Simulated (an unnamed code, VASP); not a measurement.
# Cross-check of HfTe2 between VASP and the unnamed code, part 2 of 2

Aim: how closely do two programs agree when they are given the same cell, functional and k mesh? The cell is taken from a series of runs on this material, whose earlier steps may have relaxed, scaled, displaced or heated it; both programs get it as it stands.

VASP 6.6.1 and the unnamed code.

So far: Starting point; VASP: zone-centre phonons, PBEsol.

## Step 3: unnamed code: zone-centre phonons, PBEsol

Level of this step: the unnamed code beside VASP: Kohn-Sham DFT, plane waves, PBEsol (unnamed code).

The unnamed code runs on its PAW soft_1 files.

The same cell, functional, mesh and smearing now go to the unnamed code, which takes its cutoff from its data sets.

input.yaml reads:

```yaml
crystal:
  lattice:
    - [3.8802843735, 0.0, 0.0]
    - [-1.9401421868, 3.4276333382, 0.0]
    - [0.0, 0.0, 30.424]
  atoms:
    - { symbol: Hf, position: [0.0, 0.0, 0.328687878] }
    - { symbol: Te, position: [0.3314655837, 0.6629311674, 0.3866295276] }
    - { symbol: Te, position: [0.6685344163, 0.3370688326, 0.2707462284] }
  periodic: [true, true, false]
kpoints:
  mp_grid: { grid: [12, 12, 1] }
hamiltonian:
  xc: pbesol
  pseudopotentials: { kind: paw, paw: { folder: soft_1 }, xc_functional: pbe }
scf:
  occupations: { method: methfessel_paxton, width: 0.2 }
output:
  eigenvalues: true
phonons:
  method: dfpt
```

Started as:

```sh
> dft run input.yaml --threads 4 --pin off --max-ram 16384MiB --backend cpu --events-out ev --progress --plain --runs-dir out
```

Numbers of over 12 decimals in the logs are rounded to 6 here.

Log:

```text
Warning: crystal.symmetry: narrowed to the stabiliser of the run's FFT grids — unitary ops 4 → 2. A phonons.method: dfpt run fills in the rows of the dynamical matrix that it does not solve by its symmetry operations, which is exact only for operations that map its FFT grids onto themselves: filled in by any other, the frequencies could depend on the order in which like atoms are typed, or, by more than the grids' own error, on where the crystal sits among the grids' points. Excluded: 2 operations. The run can therefore solve more perturbations, solve them on more k-points, or both, and cost more. [rest of the remark cut]
Engine: dft, aarch64-unknown-linux-gnu
Pseudopotentials: kind: paw
Pseudopotential: Hf, paw, valence charge 26, recommended cutoff 420 eV (normal), soft_1/Hf.paw
Pseudopotential: Te, paw, valence charge 16, recommended cutoff 420 eV (normal), soft_1/Te.paw
Functional definition: PBEsol
  exchange = pbesol_x
  correlation = pbesol_c
Crystal: 3 atoms, lattice volume = 404.645 Å³
Basis set: ecut = 420 eV, 8017 PW (Γ), exchange–correlation on 54×54×432 points (8 copies of the dense FFT grid, shifted against one another)
Bands: 35, of which v1, the nominal top of the filled ones, is band 29 counted from 1 (28 counted from 0)
Symmetry: 4 space group operations
k-points: 43 of 144 (irreducible under 2 space group operations, time reversal used)
Non-local potential: Hf, projectors of the file, l = 0: 3, l = 1: 2, l = 2: 2, l = 3: 3
Non-local potential: Te, projectors of the file, l = 0: 2, l = 1: 2, l = 2: 2, l = 3: 1
PAW form: soft (Blöchl's): semilocal exchange-correlation on the pseudo side does not see the compensation charge
PAW frozen core: Hf, regenerated for the run's functional, and the local potential with it (the file was generated under x = pbe(κ = 0.804, μ = 0.219515), c = pbe(β = 0.066725))
PAW frozen core: Te, regenerated for the run's functional, and the local potential with it (the file was generated under x = pbe(κ = 0.804, μ = 0.219515), c = pbe(β = 0.066725))
PAW one-centre angular grid: Hf, 590 points (default); XC on 64 Gauss nodes
PAW one-centre angular grid: Te, 590 points (default); XC on 64 Gauss nodes
Initial density: superposition of atomic densities (neutral atoms: chi_scale 0, normalization atom)
Initial wavefunctions: pseudopotential atomic-orbital guess
Functional: x = pbesol(κ = 0.804, μ = 0.123457), c = pbesol(β = 0.046)
iter 1 solved again at ethr=1.79e-3 eV; its pass at ethr=3.10e-3 eV (dr2=1.04e0 eV) is discarded
SCF iter   1: F=—  HF=-29404.600097 eV  |F-HF|=—  |Δ(HF+E_count)|=         —  Δρ=1.34e-2  dr2=1.05e0  ethr=1.79e-3  ⟨swp⟩=1.3  Hψ=11068  notcnv=0
preconditioner: auto → LDOS  [metal: Δε(μ)=0.049 eV  Ē_g=11.148 eV  σ=0.200 eV  W_gap=0.20  n_scr=60 (ndim 8)  ℏωp=10.1 eV  f_vac=0.750  D(μ)=0.69/eV (n_scr^D=4)  β→1.0]
SCF iter   2: F=—  HF=-29404.555694 eV  |F-HF|=—  |Δ(HF+E_count)|=   4.44e-2  S|Δr|=    0.00e0  Δρ=8.91e-3  dr2=7.34e-1  ethr=1.79e-3  ⟨swp⟩=4.1  Hψ=4351  notcnv=0  defer=20
SCF iter   3: F=—  HF=-29404.335336 eV  |F-HF|=—  |Δ(HF+E_count)|=   2.20e-1  S|Δr|=    0.00e0  Δρ=2.73e-3  dr2=7.10e-2  ethr=1.27e-3  ⟨swp⟩=3.5  Hψ=3722  notcnv=0  defer=32
SCF iter   4: F=—  HF=-29404.309909 eV  |F-HF|=—  |Δ(HF+E_count)|=   2.54e-2  S|Δr|=    0.00e0  Δρ=8.56e-4  dr2=3.27e-3  ethr=1.22e-4  ⟨swp⟩=3.3  Hψ=3306  notcnv=0  defer=31
SCF iter   5: F=—  HF=-29404.310038 eV  |F-HF|=—  |Δ(HF+E_count)|=   1.29e-4  S|Δr|=    0.00e0  Δρ=2.48e-4  dr2=4.45e-4  ethr=5.64e-6  ⟨swp⟩=2.9  Hψ=3045  notcnv=0  defer=31
SCF iter   6: F=—  HF=-29404.309892 eV  |F-HF|=—  |Δ(HF+E_count)|=   1.45e-4  S|Δr|=    0.00e0  Δρ=9.55e-5  dr2=2.46e-5  ethr=7.68e-7  ⟨swp⟩=3.0  Hψ=3288  notcnv=0  defer=31
SCF iter   7: F=—  HF=-29404.309903 eV  |F-HF|=—  |Δ(HF+E_count)|=   1.07e-5  S|Δr|=    0.00e0  Δρ=3.37e-5  dr2=1.95e-6  ethr=4.24e-8  ⟨swp⟩=3.5  Hψ=3482  notcnv=0  defer=31
SCF iter   8: F=—  HF=-29404.309991 eV  |F-HF|=—  |Δ(HF+E_count)|=   8.85e-5  S|Δr|=    0.00e0  Δρ=3.54e-6  dr2=5.10e-8  ethr=3.37e-9  ⟨swp⟩=3.5  Hψ=3434  notcnv=0  defer=31
SCF iter   9: F=—  HF=-29404.309992 eV  |F-HF|=—  |Δ(HF+E_count)|=   2.50e-7  S|Δr|=    0.00e0  Δρ=7.45e-7  dr2=1.48e-9  ethr=8.80e-11  ⟨swp⟩=3.4  Hψ=2748  notcnv=0  defer=31
SCF iter  10: F=—  HF=-29404.309992 eV  |F-HF|=—  |Δ(HF+E_count)|=   3.06e-8  S|Δr|=    0.00e0  Δρ=1.38e-7  dr2=8.24e-11  ethr=2.55e-12  ⟨swp⟩=3.4  Hψ=3387  notcnv=0  defer=31
SCF iter  11: F=-29404.309992 eV  HF=-29404.309992 eV  |F-HF|=8.04e-10  |Δ(HF+E_count)|=   1.40e-9  S|Δr|=    0.00e0  Δρ=4.57e-8  dr2=5.90e-12  ethr=1.00e-12  ⟨swp⟩=22.5  Hψ=12329  notcnv=0
SCF 1 converged in 11 iterations: F = -29404.309992 eV  dr2 = 5.90e-12
  greatest PAW one-centre occupation: 0.998 electrons in one spin orbital (limit 2), on the Hf atom at site 0 (counted from 0), in its partial waves of l = 3
DFPT response loops at Γ: preconditioner auto → none (partly filled bands, converged f_vac=0.757); β = 0.50; Broyden in place of MSR1
SCF converged after 11 iterations
Stability not checked: this state was not tested for a lower state beside it, because cold or Methfessel-Paxton smearing, or corrected tetrahedra, fill the levels in a way that the test cannot read (fill_not_monotonic; see scf.lower_state_search)
Free energy (F): -29404.309992 eV
Harris-Foulkes:  -29404.309992 eV  (|F-HF|=8.04e-10)
Internal energy: -29404.306653 eV  (E = F + TS)
E sigma→0 (E₀):  -29404.309157 eV
Entropy (-TS):   -0.003339 eV (-1.113 meV/atom)
Fermi energy:    -4.786771 eV
--- Per-component energies (eV) ---
  E_band       = -1570.541839
  E_kinetic    = 751.493423
  E_local      = -147747.149603  (includes V_loc(G=0)·N_el)
  E_nonlocal   = 204.827466
  E_hartree    = 73267.370158
  E_xc         = -506.054206
  E_vxc        = -456.432044  (∫ρ·V_xc dr)
  E_paw        = -16765.742680  (= ΣΔE_a)
  E_vpaw       = -858.021716  (= ΣTr[D̂ρ^β])
  E_aug_tail   = 0.000272  (compensation charges beyond the density's cutoff)
  E_ewald      = 61388.947839
  E_core_change = 2.000679  (= ΣΔE_core)
  E_smearing   = -0.003339  (= −TS)
  E_closure    = 0.000000  (closes the sum)
  Σ components = -29404.309992   (vs F -29404.309992, Δ=0.00e0)
--- Band table (eV; the first three rows and the last of 43) ---
  k-point 0: bands = [... 25 lower, -6.7515, -6.2409, -4.4053, -4.2605, -3.9194, -3.8027, -3.7755, -0.8666 (-0.8671°), ... 2 higher]
  k-point 1: bands = [... 25 lower, -6.7270, -6.0105, -5.2513, -4.6648, -3.9382, -3.3712, -3.3703, -1.0689 (-1.0689°), ... 2 higher]
  k-point 2: bands = [... 25 lower, -6.6765, -6.4571, -5.8113, -5.1530, -4.1498, -2.9720, -2.8994, -1.5185 (-1.5185°), ... 2 higher]
  k-point 42: bands = [... 25 lower, -7.6576, -7.3116, -7.2565, -6.5724, -3.3708, -3.0993, -2.1126, -1.5661, ... 2 higher]
  ° read free of the cell's end (the report's vacuum.weakly_bound_levels)
--- Phonons (Γ-DFPT): 9 representative perturbations + reference, on 43 of 144 k-points (Σ response iterations 40) ---
  ASR residual: 1.524e-4 → 0.000e0 eV/Å²; symmetrization residual: 2.555e-5 eV/Å²
  The last average, over the group as it would stand without the narrowing to the FFT grids, took up to 4.354e-5 eV/Å² of the zone centre's force constants
  ASR residual per site (eV/Å²): 1.11e-4 1.05e-4 1.52e-4
  Γ frequencies (cm⁻¹): 0.00 0.00 0.00 97.31 99.96 101.17 101.36 139.86 179.52
  non-analytic LO–TO correction: not included (Born effective charges unavailable; polar crystals: no LO–TO splitting at Γ)
```

Wall time 3.4 min (4 threads of Arm Neoverse V1, shared host); peak memory 2.2 GiB.

## Step 4: Comparison

Known differences besides the potentials themselves: the unnamed code cuts the interaction across the vacuum, VASP repeats the sheet without a dipole correction; the data sets hold 58 valence electrons in the unnamed code (on its PAW soft_1 files) and 22 in VASP; the cutoff is 420 eV in the unnamed code and 500 eV in VASP; the unnamed code makes its cores anew for this functional, VASP keeps those of its PBE data sets. Total energies have different zeros and are not compared.

Compared:

```csv
quantity,unnamed code,VASP,difference
optical mode 1 (cm⁻¹),97.3,96.7,+0.61 %
optical mode 2 (cm⁻¹),100.0,99.6,+0.39 %
optical mode 3 (cm⁻¹),101.2,101.0,+0.21 %
optical mode 4 (cm⁻¹),101.4,101.3,+0.08 %
optical mode 5 (cm⁻¹),139.9,140.0,-0.11 %
optical mode 6 (cm⁻¹),179.5,179.2,+0.18 %
```

Modes are paired by rising frequency, not by their patterns, so a pair may set unlike modes beside each other; they are those without the splitting of longitudinal modes. Where the cell holds vacuum, a pressure given here is an average over it and none of the material.

## Step 5: Outcome

* r.m.s. difference of the optical zone-centre modes, each program's sorted by frequency (zone-centre phonons, PBEsol): 0.33 cm⁻¹
* difference in optical mode 1 (zone-centre phonons, PBEsol): +0.6 %

What this shows: The r.m.s. difference of the optical zone-centre modes, each program's sorted by frequency is 0.33 cm⁻¹ (zone-centre phonons, PBEsol). The data sets hold unlike numbers of valence electrons (58 in the unnamed code and 22 in VASP), so part of the differences may come from the potentials. Among the rows given in per cent, the largest difference of the zone-centre phonons, PBEsol pair is in optical mode 1, +0.6 %. How closely two codes agree says nothing of how well the functional describes the real material.

[Lines on the potential files, build, host, timing and source positions are cut from VASP's logs without a mark.]

[Logs are printed without paths, hosts, clocks, repeated set-up lines and the standing remarks that a program may print on its own settings, such as how far it seeks lower states.]

[Hosts, paths, dates, database ids (printed as entryN), source tags and the programs' standing remarks are cut or masked in the printed files.]

[VASP runs that did not converge can be left out without a line of their own.]
